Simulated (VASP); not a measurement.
```xyz
2
Lattice="4.2024 0.0000 0.0000 0.0000 4.2024 0.0000 0.0000 0.0000 4.2024" Properties=species:S:1:pos:R:3 pbc="T T T"
Cs     0.0000     0.0000     0.0000
Cl     2.1012     2.1012     2.1012
```

The base run (VASP): PBE GGA, plane waves, VASP's PBE PAW potentials (set 64). Run with 400 eV cut-off, 6×6×6 Γ-centred mesh, Gaussian smearing of 0.050 eV, potentials Cs_sv Cl.

The base run took about 6 core-seconds. Times come from single runs on busy shared machines, so they are rough: good to a factor of about 2.

Pressures at a finite cut-off, here 400 eV, hold a Pulay part, which the runs at higher ENCUT in the same cell test.

```csv
setting,cost over the base run,electronic steps,pressure (GPa)
base run,reference,12,0.04
ENCUT = 520,within a factor of 2,13,0.06
"ENCUT = 800, POTCAR Cs_sv Cl_h (PBE.64 set)",about 2 times,13,0.07
ENCUT = 800,[?],13,[?]
```

Problem. What belongs in the gaps?

Solution. 
- ENCUT = 800, cost over the base run: about 3 times
- ENCUT = 800, pressure (GPa): 0.08

Left out are runs that failed, have no time on record or changed the cell.

The compound is CsCl in the CsCl type structure. The cell was not relaxed at this level.
